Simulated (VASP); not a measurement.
# Ta5Ti6Nb5Al8C8 (P1) in VASP: relaxation of cell and atoms with PBE

Aim: the relaxation of cell and atoms of Ta5Ti6Nb5Al8C8 with PBE.

Program: VASP 6.6.1. These are calculated values, not measurements. Logs are shortened: lines on timing, memory, paths and dates and some standing lists are left out, and cuts for length are marked.

## 1. The cell of the first run

The typed cell holds 32 atoms: a = 6.181 Å, b = 6.176 Å, c = 13.889 Å, α = 90.02°, β = 90.00°, γ = 120.01°.

## 2. Relaxation of cell and atoms, PBE

The input, INCAR:

```
PREC = Accurate
ENCUT = 600
EDIFF = 1E-7
ISMEAR = 1
SIGMA = 0.15
LREAL = Auto
LASPH = T
NELM = 60
ALGO = Normal
ISIF = 3
LWAVE = F
LCHARG = F
GGA = PE
IBRION = 2
NSW = 45
EDIFFG = -0.02
KPAR = 2
NCORE = 2
```

The input, KPOINTS:

```
Automatic mesh
0
Gamma
  3 3 1
```

The input, POSCAR:

```
Ta5Ti6Nb5Al8C8
1.0
    6.1811000000      0.0010100000     -0.0000900000
   -3.0896700000      5.3470700000     -0.0008900000
   -0.0002000000     -0.0024200000     13.8889100000
C Al Ti Nb Ta
8 8 6 5 5
Direct
    0.0012500000      0.0017300000      0.0014800000
    0.9980900000      0.9972500000      0.5023500000
    0.0026400000      0.4994200000      0.0011000000
    0.9966500000      0.4995800000      0.5018700000
    0.4997500000      0.9988200000      0.9999700000
    0.5021000000      0.0016000000      0.5004400000
    0.4975100000      0.4993800000      0.0010600000
    0.5042600000      0.5008000000      0.5015500000
    0.1650300000      0.3286100000      0.7521000000
    0.3301800000      0.1645800000      0.2478200000
    0.1660600000      0.8360500000      0.7515300000
    0.3350700000      0.6675800000      0.2474000000
    0.6658800000      0.3318800000      0.7521000000
    0.8347800000      0.1636300000      0.2478900000
    0.6703100000      0.8356200000      0.7516200000
    0.8350000000      0.6704900000      0.2476000000
    0.1659500000      0.3311100000      0.0851300000
    0.3325300000      0.1658900000      0.9150500000
    0.1666000000      0.8340100000      0.0854900000
    0.8340700000      0.1659800000      0.9148800000
    0.6682400000      0.8340400000      0.0853200000
    0.8336900000      0.6663600000      0.5878000000
    0.1668900000      0.3333900000      0.4108300000
    0.3327900000      0.6652800000      0.5894400000
    0.1658700000      0.8324100000      0.4115100000
    0.6666000000      0.3324100000      0.0868900000
    0.8345700000      0.6683500000      0.9122900000
    0.3333000000      0.1670200000      0.5888800000
    0.3340200000      0.6674500000      0.9135100000
    0.8345900000      0.1673500000      0.5896200000
    0.6677000000      0.3343600000      0.4112500000
    0.6674100000      0.8325500000      0.4121000000
```

Potentials or basis: VASP PAW PBE potentials, release 64 (C, Al, Ti_sv, Nb_sv, Ta_pv).

Started as:

```bash
> cat potpaw_PBE.64/C/POTCAR potpaw_PBE.64/Al/POTCAR potpaw_PBE.64/Ti_sv/POTCAR potpaw_PBE.64/Nb_sv/POTCAR potpaw_PBE.64/Ta_pv/POTCAR > POTCAR
> mpirun -np 4 vasp_std > vasp.out
```

OUTCAR:

```text
PREC = Accurate
   ENCUT = 600
   EDIFF = 1E-7
   ISMEAR = 1
   LREAL = Auto
   LASPH = T
   NELM = 60
   ISIF = 3
   GGA = PE
   IBRION = 2
   NSW = 45
   EDIFFG = -0.02

 ion  position               nearest neighbor table
   1  0.001  0.002  0.001-  17 2.11  21 2.13  19 2.13  18 2.14  20 2.14  27 2.17
   2  0.998  0.997  0.502-  22 2.13  30 2.16  28 2.16  32 2.17  25 2.18  23 2.20
   3  0.003  0.499  0.001-  17 2.12  19 2.14  20 2.15  29 2.15  26 2.16  27 2.18
   4  0.997  0.500  0.502-  22 2.13  30 2.15  31 2.16  24 2.17  25 2.18  23 2.20
   5  0.500  0.999  1.000-  29 2.14  21 2.14  18 2.14  19 2.14  20 2.14  26 2.15
   6  0.502  0.002  0.500-  30 2.17  31 2.17  32 2.17  28 2.17  25 2.18  24 2.18
   7  0.498  0.499  0.001-  17 2.12  21 2.14  18 2.15  29 2.15  26 2.16  27 2.19
   8  0.504  0.501  0.502-  22 2.13  28 2.16  31 2.17  32 2.17  24 2.17  23 2.20
   9  0.165  0.329  0.752-  30 2.87  18 2.87  20 2.87  28 2.87  29 2.88  24 2.89  11 3.05  15 3.05
                            13 3.09  13 3.10  15 3.13  11 3.13
  10  0.330  0.165  0.248-  19 2.86  17 2.87  26 2.87  23 2.88  25 2.89  31 2.90  16 3.06  14 3.06
                            12 3.08  12 3.09  16 3.12  14 3.12
  11  0.166  0.836  0.752-  27 2.85  28 2.87  18 2.88  29 2.88  24 2.89  22 2.89   9 3.05  15 3.06
                            13 3.08  13 3.10  15 3.12   9 3.13
  12  0.335  0.668  0.247-  21 2.87  19 2.88  17 2.88  23 2.89  25 2.90  32 2.90  14 3.08  16 3.08
                            10 3.08  10 3.09  16 3.10  14 3.10
  13  0.666  0.332  0.752-  27 2.86  30 2.88  28 2.88  18 2.88  20 2.88  22 2.90  11 3.08  15 3.08
[... 22 lines left out ...]
  26  0.667  0.332  0.087-   5 2.15   7 2.16   3 2.16  10 2.87  16 2.87  14 2.87  18 2.98  20 2.98
                            27 3.02
  27  0.835  0.668  0.912-   1 2.17   3 2.18   7 2.19  15 2.85  11 2.85  13 2.86  26 3.02  29 3.09
                            29 3.09
  28  0.333  0.167  0.589-   8 2.16   2 2.16   6 2.17  11 2.87   9 2.87  13 2.88  25 3.04  23 3.05
                            31 3.05  24 3.08  30 3.08  22 3.09  22 3.09  24 3.10  30 3.10
  29  0.334  0.667  0.914-   5 2.14   3 2.15   7 2.15  15 2.88  11 2.88   9 2.88  21 2.98  19 2.98
                            17 2.99  18 3.08  20 3.08  27 3.09  27 3.09  18 3.09  20 3.09
  30  0.835  0.167  0.590-   4 2.15   2 2.16   6 2.17  15 2.87   9 2.87  13 2.88  32 3.05  31 3.05
                            23 3.05  24 3.08  28 3.08  22 3.08  22 3.09  28 3.10  24 3.10
  31  0.668  0.334  0.411-   4 2.16   8 2.17   6 2.17  16 2.90  14 2.90  10 2.90  22 3.03  28 3.05
                            30 3.05  25 3.08  32 3.08  23 3.09  23 3.09  32 3.10  25 3.10
  32  0.667  0.833  0.412-   8 2.17   2 2.17   6 2.17  16 2.89  14 2.89  12 2.90  22 3.02  24 3.05
                            30 3.05  31 3.08  25 3.08  23 3.09  23 3.09  31 3.10  25 3.10

  LATTYP: Found a triclinic cell.
 ALAT       =    10.7047922714
 B/A-ratio  =     0.5774142951
 C/A-ratio  =     1.2974478962
 COS(alpha) =     0.0000289890
 COS(beta)  =     0.0001994946
 COS(gamma) =     0.8662852771

  Lattice vectors:

 A1 = (   9.2725300000,   5.3490900000,  -0.0010700000)
 A2 = (   6.1811000000,   0.0010100000,  -0.0000900000)
 A3 = (   0.0002000000,   0.0024200000, -13.8889100000)

Analysis of symmetry for initial positions (statically):
=====================================================================
 Subroutine PRICEL returns:
 Original cell was already a primitive cell.

 Routine SETGRP: Setting up the symmetry group for a
 triclinic supercell.

 Subroutine GETGRP returns: Found  1 space group operations
 (whereof  1 operations were pure point group operations)
 out of a pool of  2 trial point group operations.

The static configuration has the point symmetry C_1 .

Analysis of symmetry for dynamics (positions and initial velocities):
=====================================================================
 Subroutine PRICEL returns:
 Original cell was already a primitive cell.

 Routine SETGRP: Setting up the symmetry group for a
 triclinic supercell.

 Subroutine GETGRP returns: Found  1 space group operations
 (whereof  1 operations were pure point group operations)
 out of a pool of  2 trial point group operations.

The dynamic configuration has the point symmetry C_1 .

 Subroutine INISYM returns: Found  1 space group operations
 (whereof  1 operations are pure point group operations),
 and found     1 'primitive' translations

----------------------------------------------------------------------------------------

                                     Primitive cell

  volume of cell :     459.0826

  direct lattice vectors                    reciprocal lattice vectors
     6.181100000  0.001010000 -0.000090000     0.161768228  0.093473707  0.000018616
    -3.089670000  5.347070000 -0.000890000    -0.000030556  0.187000661  0.000032583
    -0.000200000 -0.002420000 13.888910000     0.000001046  0.000012589  0.071999893

  length of vectors
     6.181100083  6.175533911 13.888910212     0.186832261  0.187000666  0.071999894

  position of ions in fractional coordinates (direct lattice)
     0.001250000  0.001730000  0.001480000
     0.998090000  0.997250000  0.502350000
     0.002640000  0.499420000  0.001100000
     0.996650000  0.499580000  0.501870000
     0.499750000  0.998820000  0.999970000
     0.502100000  0.001600000  0.500440000
[... 24 lines left out ...]
     0.667700000  0.334360000  0.411250000
     0.667410000  0.832550000  0.412100000

  ion indices of the primitive-cell ions
   primitive index   ion index
                 1           1
                 2           2
                 3           3
                 4           4
                 5           5
                 6           6
[... 24 lines left out ...]
                31          31
                32          32

----------------------------------------------------------------------------------------

 KPOINTS: Automatic mesh

Automatic generation of k-mesh.
 Grid dimensions read from file:
 generate k-points for:    3    3    1

 Generating k-lattice:

  Cartesian coordinates                     Fractional coordinates (reciprocal lattice)
     0.053922743  0.031157902  0.000006205     0.333333333 -0.000000000 -0.000000000
    -0.000010185  0.062333554  0.000010861     0.000000000  0.333333333  0.000000000
     0.000001046  0.000012589  0.071999893     0.000000000  0.000000000  1.000000000

  Length of vectors
     0.062277420  0.062333555  0.071999894

  Shift w.r.t. Gamma in fractional coordinates (k-lattice)
     0.000000000  0.000000000  0.000000000

 Subroutine IBZKPT returns following result:
 ===========================================

 Found      5 irreducible k-points:

 Following reciprocal coordinates:
            Coordinates               Weight
  0.000000  0.000000  0.000000      1.000000
  0.333333 -0.000000  0.000000      2.000000
 -0.000000  0.333333  0.000000      2.000000
  0.333333  0.333333  0.000000      2.000000
 -0.333333  0.333333  0.000000      2.000000
   k-points           NKPTS =      5   k-points in BZ     NKDIM =      5   number of bands    NBANDS=    148
   number of dos      NEDOS =    301   number of ions     NIONS =     32
   total plane-waves  NPLWV = 280000
   dimension x,y,z NGX =    50 NGY =   50 NGZ =  112
   dimension x,y,z NGXF=   100 NGYF=  100 NGZF=  224
   ions per type =               8   8   6   5   5
   NGX,Y,Z   is equivalent  to a cutoff of  13.45, 13.46, 13.41 a.u.
   NGXF,Y,Z  is equivalent  to a cutoff of  26.90, 26.92, 26.81 a.u.
 SYSTEM =  unknown system
   PREC   = accura    normal or accurate (medium, high low for compatibility)
   ISTART =      0    job   : 0-new  1-cont  2-samecut
   ICHARG =      2    charge: 1-file 2-atom 10-const
   ISPIN  =      1    spin polarized calculation?
   LNONCOLLINEAR =      F non collinear calculations
   LSORBIT =      F    spin-orbit coupling
   LASPH  =      T    aspherical Exc in radial PAW
   ENCUT  =  600.0 eV  44.10 Ry    6.64 a.u.  12.35 12.33 27.74*2*pi/ulx,y,z
   NELM   =     60;   NELMIN=  2; NELMDL= -5     # of ELM steps
   EDIFF  = 0.1E-06   stopping-criterion for ELM
   LREAL  =      T    real-space projection
   EDIFFG = -.2E-01   stopping-criterion for IOM
   NSW    =     45    number of steps for IOM
   IBRION =      2    ionic relax: 0-MD 1-quasi-New 2-CG
   NFREE  =      1    steps in history (QN), initial steepest desc. (CG)
   ISIF   =      3    stress and relaxation
   ISYM   =      2    0-nonsym 1-usesym 2-fastsym
   POTIM  = 0.5000    time-step for ionic-motion
   TEBEG  =    0.0;   TEEND  =   0.0 temperature during run
   PSTRESS=    0.0 pullay stress
   NELECT =     248.0000    total number of electrons
   NUPDOWN=      -1.0000    fix difference up-down
   EMIN   =  10.00;   EMAX   =-10.00  energy-range for DOS
   EFERMI =   0.00;   METHOD = LEGACY
   ISMEAR =     1;   SIGMA  =   0.15  broadening in eV -4-tet -1-fermi 0-gaus
   EFERMI_NEDOS =   21; number of points for ismear=-14 and -15
   IALGO  =     38    algorithm
   IMIX   =      4    mixing-type and parameters
     AMIX     =   0.40;   BMIX     =  1.00
     AMIX_MAG =   1.60;   BMIX_MAG =  1.00
  volume/ion in A,a.u.               =      14.35        96.81
  Fermi-wavevector in a.u.,A,eV,Ry     =   1.333302  2.519575 24.186990  1.777694
  Thomas-Fermi vector in A             =   2.462171
   LORBIT       =      0    0 simple, 1 ext, 2 COOP (PROOUT), +10 PAW based schemes
   GGA     = PE    functional components
   LHFCALC =     F    Hartree Fock is set to
   AEXX    =    0.0000 exact exchange contribution
   IVDW    =     0    specifies the selected vdW correction
   LEPSILON=     F    determine dielectric tensor
   LRPA    =     F    only Hartree local field effects (RPA)
 conjugate gradient relaxation of ions
 non-spin polarized calculation
 Methfessel and Paxton  Order N= 1 SIGMA  =   0.15
  energy-cutoff  :      600.00
  volume of cell :      459.08
 maximum number of plane-waves:     15322
 NGX is ok and might be reduce to    50
   NGX = 25   NGY = 25   NGZ = 55

--------------------------------------- Ionic step        1  -------------------------------------------

 number of electron     247.9999994 magnetization

 Free energy of the ion-electron system (eV)
  ---------------------------------------------------
  ext. energy  EPLUGINS =         0.00000000
  ---------------------------------------------------
  free energy    TOTEN  =      -280.96807839 eV

  energy without entropy =     -280.94922124  energy(sigma->0) =     -280.96179267

------------------------ aborting loop because EDIFF is reached ----------------------------------------

  FORCE on cell =-STRESS in cart. coord.  units (eV):
  Direction    XX          YY          ZZ          XY          YZ          ZX
  --------------------------------------------------------------------------------------
  -------------------------------------------------------------------------------------
  Total        1.4850430      1.5863887     -3.0300238      0.0393797     -0.0370503     -0.0208991
  in kB        5.1827327      5.5364247    -10.5746457      0.1374334     -0.1293039     -0.0729367
  external PRESSURE =       0.0481706 kB  Pullay stress =       0.0000000 kB
[... 515 lines left out ...]
--------------------------------------- Ionic step        9  -------------------------------------------

 number of electron     247.9999993 magnetization

 Free energy of the ion-electron system (eV)
  ---------------------------------------------------
  ext. energy  EPLUGINS =         0.00000000
  ---------------------------------------------------
  free energy    TOTEN  =      -281.05521598 eV

  energy without entropy =     -281.05822901  energy(sigma->0) =     -281.05622032

 E-fermi :   8.4260     XC(G=0): -11.7523

 val. band max:        8.4246373914   @ k =   0.0000   0.0000   0.0000
 cond. band min:       8.4294004458   @ k =   0.3333   0.3333   0.0000
 fundamental gap:      0.0047630544
 Fermi energy:         8.4259686896

 k-point     1 :       0.0000    0.0000    0.0000
  band No.  band energies     occupation
      1     -48.3920      2.00000
      2     -48.3893      2.00000
      3     -48.3402      2.00000
      4     -48.3260      2.00000
      5     -48.3130      2.00000
      6     -48.2928      2.00000
[... 684 lines left out ...]
    135       9.8461     -0.00000
    136       9.9126     -0.00000
 [bands above 136 left out]

------------------------ aborting loop because EDIFF is reached ----------------------------------------

  FORCE on cell =-STRESS in cart. coord.  units (eV):
  Direction    XX          YY          ZZ          XY          YZ          ZX
  --------------------------------------------------------------------------------------
  -------------------------------------------------------------------------------------
  Total        0.0128706     -0.0113402      0.1243645      0.0017496      0.0464285      0.0010097
  in kB        0.0450767     -0.0397167      0.4355606      0.0061278      0.1626063      0.0035362
  external PRESSURE =       0.1469735 kB  Pullay stress =       0.0000000 kB
[... 47 lines left out ...]
  FREE ENERGIE OF THE ION-ELECTRON SYSTEM (eV)
  ---------------------------------------------------
  free  energy   TOTEN  =      -281.0552159841 eV

  energy  without entropy=     -281.0582290066  energy(sigma->0) =     -281.05622032

 reached required accuracy - stopping structural energy minimisation
```

Run time: 23 min. Hardware: 4 MPI ranks of AMD EPYC 9R45 (Zen 5), shared host; peak memory 0.49 GiB.

What came out:

```
Free energy                           : -281.0552 eV
Relaxed volume                        : 14.30 Å³/atom
Relaxed cell                          : a = 6.192 Å, b = 6.187 Å, c = 13.788 Å, α = 90.02°, β = 90.00°, γ = 120.00°
Space group after relaxing (to 0.1 Å) : P1 (No. 1)
Energy gained by relaxing             : 2.7 meV/atom
Ionic steps                           : 9
Pressure after relaxing               : 0.0 GPa
Largest force after relaxing          : 0.019 eV/Å
Band gap on the k mesh                : zero (bands 124 and 125 overlap by 0.52 eV)
```

Forces in eV/Å, atoms in the order of the input:
```
C    0.000  0.009  0.009
C   -0.005  0.006 -0.005
C    0.015 -0.003  0.002
C    0.003 -0.009 -0.005
C    0.000  0.006 -0.002
C    0.005  0.008  0.007
C   -0.014 -0.004  0.000
C   -0.004 -0.004 -0.006
Al   0.000 -0.007  0.001
Al   0.009 -0.006 -0.001
Al  -0.013  0.000  0.000
Al   0.002  0.012  0.001
Al   0.001  0.003 -0.008
Al  -0.009 -0.009  0.001
Al   0.013  0.001 -0.001
Al  -0.003  0.007  0.000
Ti   0.000 -0.001 -0.013
Ti  -0.009  0.000  0.015
Ti   0.002  0.005 -0.009
Ti   0.010  0.000  0.016
Ti  -0.002  0.005 -0.008
Ti   0.000 -0.001 -0.003
Nb  -0.001 -0.001  0.002
Nb   0.001  0.010  0.000
Nb   0.005  0.002 -0.012
Nb   0.000 -0.013  0.006
Nb  -0.001  0.007 -0.003
Ta   0.013 -0.001  0.010
Ta   0.000 -0.014  0.010
Ta  -0.014 -0.002 -0.001
Ta   0.002 -0.009  0.006
Ta  -0.007  0.004 -0.009
```

Step by step:
| step | energy change (eV) | largest force (eV/Å) | pressure (GPa) | volume (Å³) |
| --- | --- | --- | --- | --- |
| 1 | 0.0000 | 0.6867 | 0.00 | 459.08 |
| 2 | -0.0810 | 0.1206 | -0.58 | 459.10 |
| 3 | -0.0814 | 0.0707 | -0.54 | 459.10 |
| 4 | -0.0816 | 0.1212 | 0.77 | 455.92 |
| 5 | -0.0852 | 0.0792 | 0.12 | 457.49 |
| 6 | -0.0867 | 0.0309 | 0.01 | 457.53 |
| 7 | -0.0868 | 0.0300 | -0.01 | 457.54 |
| 8 | -0.0870 | 0.0216 | 0.00 | 457.50 |
| 9 | -0.0871 | 0.0187 | 0.01 | 457.47 |

Final structure:
```xyz
32
Lattice="6.1923 0.0012 -0.0002 -3.0951 5.3575 -0.0009 -0.0004 -0.0027 13.7878" Properties=species:S:1:pos:R:3 pbc="T T T"
C     0.0026    0.0081    0.0185
C     3.0946    5.3443    6.9197
C    -1.5304    2.6761    0.0155
C     4.6288    2.6767    6.9157
C     0.0030    5.3519    0.0003
C     3.1029    0.0068    6.8995
C     1.5363    2.6764    0.0141
C     1.5688    2.6815    6.9139
Al    0.0037    1.7571   10.3630
Al    1.5419    0.8777    3.4248
Al   -1.5672    4.4748   10.3537
Al    0.0085    3.5837    3.4177
Al    3.0965    1.7819   10.3652
Al    4.6564    0.8729    3.4241
Al    1.5715    4.4741   10.3545
Al    3.0950    3.5940    3.4165
Ti    0.0028    1.7729    1.1727
Ti    1.5457    0.8857   12.6214
Ti   -1.5488    4.4696    1.1757
Ti    4.6506    0.8866   12.6186
Ti    1.5553    4.4702    1.1723
Ti    3.0999    3.5681    8.1266
Nb    0.0016    1.7863    5.6345
Nb    0.0011    3.5629    8.1627
Nb   -1.5494    4.4583    5.6453
Nb    3.0985    1.7803    1.1905
Nb    3.0992    3.5801   12.5913
Ta    1.5460    0.8937    8.1419
Ta    0.0025    3.5739   12.5957
Ta    4.6504    0.8965    8.1542
Ta    3.0996    1.7930    5.6412
Ta    1.5560    4.4592    5.6591
```

Levels at points of the mesh, in eV from the Fermi level:
| k point | band 120 | band 121 | band 122 | band 123 | band 124 | band 125 | band 126 | band 127 | band 128 | band 129 |
| --- | --- | --- | --- | --- | --- | --- | --- | --- | --- | --- |
| (0.00, 0.00, 0.00) | -1.04 | 0.00 | 0.04 | 0.06 | 0.44 | 0.48 | 1.21 | 1.28 | 1.31 | 1.42 |

Caveat: the k points lie up to 0.46 Å⁻¹ apart in the final cell, too coarse for converged energies and pressures of a metal; spin-orbit coupling is left out, which moves the levels of the heavy elements.
